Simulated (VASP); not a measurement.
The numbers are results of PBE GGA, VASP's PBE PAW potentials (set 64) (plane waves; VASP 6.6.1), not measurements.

The input files of a VASP run:

KPOINTS:
```
Automatic mesh
0
Gamma
9 9 7
0 0 0
```

### INCAR
```
SYSTEM = PtTe2
PREC = Accurate; ENCUT = 500; LREAL = .FALSE.
LASPH = .TRUE.
EDIFF = 1E-6; NELM = 100; ALGO = Normal
LMAXMIX = 6
ISMEAR = 1; SIGMA = 0.1
GGA = PE
IBRION = 2; NSW = 40; ISIF = 3
EDIFFG = -0.02; PSTRESS = 450
LWAVE = .FALSE.; LCHARG = .FALSE.
```

**POSCAR**
```
PtTe2
1
    1.9248483085    -3.3339051155     0.0000000000
    1.9248483085     3.3339051155    -0.0000000000
    0.0000000000    -0.0000000000     4.3699217916
Te Pt
2 1
Direct
  0.3333330000   0.6666670000   0.2900620784
  0.6666670000   0.3333330000   0.7099379216
  0.0000000000   0.0000000000   0.0000000000
```

POTCAR, in this order: Te Pt (PBE.64 set). Program: vasp_std.

The resulting files:

**OSZICAR**
```
       N       E                     dE             d eps       ncg     rms          rms(c)
DAV:   1     0.113216507715E+03    0.11322E+03   -0.97135E+03  2102   0.125E+03
DAV:   2    -0.797097821305E+01   -0.12119E+03   -0.11879E+03  2602   0.231E+02
DAV:   3    -0.118732629742E+02   -0.39023E+01   -0.38580E+01  2588   0.439E+01
DAV:   4    -0.119123466930E+02   -0.39084E-01   -0.39035E-01  2540   0.489E+00
DAV:   5    -0.119130191899E+02   -0.67250E-03   -0.67235E-03  2672   0.601E-01    0.203E+01
DAV:   6    -0.116236090594E+02    0.28941E+00   -0.16798E+00  2203   0.121E+01    0.126E+01
DAV:   7    -0.115660556378E+02    0.57553E-01   -0.39520E-01  2168   0.627E+00    0.393E+00
DAV:   8    -0.115396720908E+02    0.26384E-01   -0.67954E-02  2231   0.273E+00    0.622E-01
DAV:   9    -0.115395641033E+02    0.10799E-03   -0.83954E-03  2602   0.740E-01    0.231E-01
DAV:  10    -0.115395517045E+02    0.12399E-04   -0.53021E-04  2364   0.202E-01    0.181E-01
DAV:  11    -0.115395543110E+02   -0.26065E-05   -0.20806E-05  2679   0.386E-02    0.623E-02
DAV:  12    -0.115395450144E+02    0.92965E-05   -0.32341E-05  2378   0.539E-02    0.191E-02
DAV:  13    -0.115395442011E+02    0.81335E-06   -0.59492E-06  2399   0.187E-02
   1 F= 0.42131679E+01 E0= 0.42130865E+01  d E =0.421317E+01
```

### OUTCAR
```
------------------------ aborting loop because EDIFF is reached ----------------------------------------
  FORCE on cell =-STRESS in cart. coord.  units (eV):
  Direction    XX          YY          ZZ          XY          YZ          ZX
  --------------------------------------------------------------------------------------
  Total       15.7385461     15.7382633     15.7320442     -0.0000000     -0.0000000      0.0000000
  in kB      449.5953260    449.5872478    449.4095905     -0.0000000     -0.0000000      0.0000000
  external PRESSURE =      -0.4692785 kB  Pullay stress =     450.0000000 kB
  volume of cell :       56.09
      direct lattice vectors                 reciprocal lattice vectors
     1.924848309 -3.333905115  0.000000000     0.259760729 -0.149974274  0.000000000
     1.924848309  3.333905115  0.000000000     0.259760729  0.149974274  0.000000000
     0.000000000  0.000000000  4.369921792     0.000000000  0.000000000  0.228837047
  FREE ENERGIE OF THE ION-ELECTRON SYSTEM (eV)
  ---------------------------------------------------
  free  energy   TOTEN  =       -11.5395442011 eV

  energy  without entropy=      -11.5397885809  energy(sigma->0) =      -11.53962566
  enthalpy is  TOTEN    =         4.2131679316 eV   P V=       15.7527121327

 reached required accuracy - stopping structural energy minimisation
```
(Selected blocks of OUTCAR.)

The compound is PtTe2 in the 1T layered structure. It was relaxed first under an external pressure of 45 GPa.
